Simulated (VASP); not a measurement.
The input files of a VASP run:

**KPOINTS**
```
Automatic mesh
0
Gamma
6 6 6
0 0 0
```

File POSCAR:
```
Si
1
    0.0000000000     2.7155000000     2.7155000000
    2.7155000000     0.0000000000     2.7155000000
    2.7155000000     2.7155000000     0.0000000000
Si
2
Direct
 -0.0128889707   0.0128889707   0.0313017860
  0.2500000000   0.2500000000   0.2500000000
```

**INCAR**
```
SYSTEM = Si
PREC = Accurate
ENCUT = 400
EDIFF = 1E-6
NELM = 100
ALGO = Normal
LREAL = .FALSE.
LASPH = .TRUE.
ISMEAR = 0
SIGMA = 0.05
GGA = PE
LWAVE = .FALSE.
LCHARG = .FALSE.
ISIF = 2
IBRION = 2
NSW = 2
EDIFFG = -0.01
```

POTCAR, in this order: Si (PBE.64 set). Program: vasp_std.

Problem. Does this input run properly? What does VASP do?

Solution. There is a fault: NSW is too small for the relaxation to finish. Convergence was not reached. Against the sound run, the energy per atom (σ→0) goes up by 0.005 eV/atom; the pressure goes up by 0.05 GPa; the largest force rises by 0.523 eV/Å; the band gap decreases by 0.29 eV.

standard output:
```
 POSCAR found type information on POSCAR Si
 POSCAR found :  1 types and       2 ions
 Reading from existing POTCAR
 Reading from existing POTCAR
 LDA part: xc-table for (Slater+PW92), standard interpolation
 POSCAR, INCAR and KPOINTS ok, starting setup
 WAVECAR not read
 entering main loop
       N       E                     dE             d eps       ncg     rms          rms(c)
DAV:   1     0.505306041167E+01    0.50531E+01   -0.28471E+03  1792   0.625E+02
DAV:   2    -0.106933017888E+02   -0.15746E+02   -0.15124E+02  2784   0.754E+01
DAV:   3    -0.108925719815E+02   -0.19927E+00   -0.19921E+00  2208   0.107E+01
DAV:   4    -0.108934654294E+02   -0.89345E-03   -0.89345E-03  2904   0.813E-01
DAV:   5    -0.108934660302E+02   -0.60080E-06   -0.60116E-06  2312   0.175E-02    0.492E+00
DAV:   6    -0.107642198564E+02    0.12925E+00   -0.85803E-02  2144   0.155E+00    0.300E+00
DAV:   7    -0.107062856244E+02    0.57934E-01   -0.15770E-01  2136   0.223E+00    0.207E-01
DAV:   8    -0.107073608563E+02   -0.10752E-02   -0.36894E-03  2192   0.491E-01    0.853E-02
DAV:   9    -0.107076042042E+02   -0.24335E-03   -0.27412E-04  2376   0.114E-01    0.576E-02
DAV:  10    -0.107076533776E+02   -0.49173E-04   -0.41113E-05  2232   0.491E-02    0.711E-03
DAV:  11    -0.107076577069E+02   -0.43293E-05   -0.52678E-06  2432   0.171E-02    0.328E-03
DAV:  12    -0.107076581299E+02   -0.42295E-06   -0.63575E-07  1872   0.633E-03
   1 F= -.10707658E+02 E0= -.10707643E+02  d E =-.107077E+02
 curvature:   0.00 expect dE= 0.000E+00 dE for cont linesearch  0.000E+00
 trial: gam= 0.00000 g(F)=  0.284E+00 g(S)=  0.000E+00 ort = 0.000E+00 (trialstep = 0.100E+01)
 search vector abs. value=  0.284E+00
 bond charge predicted
       N       E                     dE             d eps       ncg     rms          rms(c)
DAV:   1    -0.107978704345E+02   -0.90213E-01   -0.40266E+00  2096   0.130E+01    0.685E-01
DAV:   2    -0.108104498985E+02   -0.12579E-01   -0.12804E-01  2696   0.300E+00    0.310E-01
DAV:   3    -0.108098271390E+02    0.62276E-03   -0.17409E-03  2192   0.294E-01    0.133E-01
DAV:   4    -0.108098609033E+02   -0.33764E-04   -0.81086E-04  2568   0.197E-01    0.208E-02
DAV:   5    -0.108098490550E+02    0.11848E-04   -0.15417E-04  2256   0.886E-02    0.129E-02
DAV:   6    -0.108098497831E+02   -0.72807E-06   -0.51312E-06  2408   0.184E-02
   2 F= -.10809850E+02 E0= -.10809850E+02  d E =-.102192E+00
 trial-energy change:   -0.102192  1 .order   -0.102244   -0.283579    0.079091
 step:   0.7819(harm=  0.7819)  dis= 0.05885  next Energy=   -10.818526 (dE=-0.111E+00)
```

**OUTCAR**
```
------------------------ aborting loop because EDIFF is reached ----------------------------------------
  FORCE on cell =-STRESS in cart. coord.  units (eV):
  Direction    XX          YY          ZZ          XY          YZ          ZX
  --------------------------------------------------------------------------------------
  Total        0.5054153      0.5172095      0.5126128     -0.2102800     -0.2959142     -0.1322561
  in kB       20.2199265     20.6917719     20.5078708     -8.4125805    -11.8385088     -5.2911096
  external PRESSURE =      20.4731897 kB  Pullay stress =       0.0000000 kB
  volume of cell :       40.05
      direct lattice vectors                 reciprocal lattice vectors
     0.000000000  2.715500000  2.715500000    -0.184128153  0.184128153  0.184128153
     2.715500000  0.000000000  2.715500000     0.184128153 -0.184128153  0.184128153
     2.715500000  2.715500000  0.000000000     0.184128153  0.184128153 -0.184128153
 POSITION                                       TOTAL-FORCE (eV/Angst)
 -----------------------------------------------------------------------------------
      0.04474      2.73308      2.70433         0.405575      0.178521      0.289403
      1.43301      1.39017      1.36892        -0.405575     -0.178521     -0.289403
 -----------------------------------------------------------------------------------
    total drift:                                0.000000      0.000000      0.000000
  FREE ENERGIE OF THE ION-ELECTRON SYSTEM (eV)
  ---------------------------------------------------
  free  energy   TOTEN  =       -10.8098497831 eV

  energy  without entropy=      -10.8098497831  energy(sigma->0) =      -10.80984978
```
(Selected blocks of OUTCAR.)

To mend it, set NSW = 40.

The mended run (PBE GGA, plane waves, VASP's PBE PAW potentials (set 64)) converges, and its OSZICAR ends with
```
   6 F= -.10820771E+02 E0= -.10820771E+02  d E =-.214951E-02
```

The compound is Si in the diamond structure. In the starting cell atoms are displaced from their ideal sites.
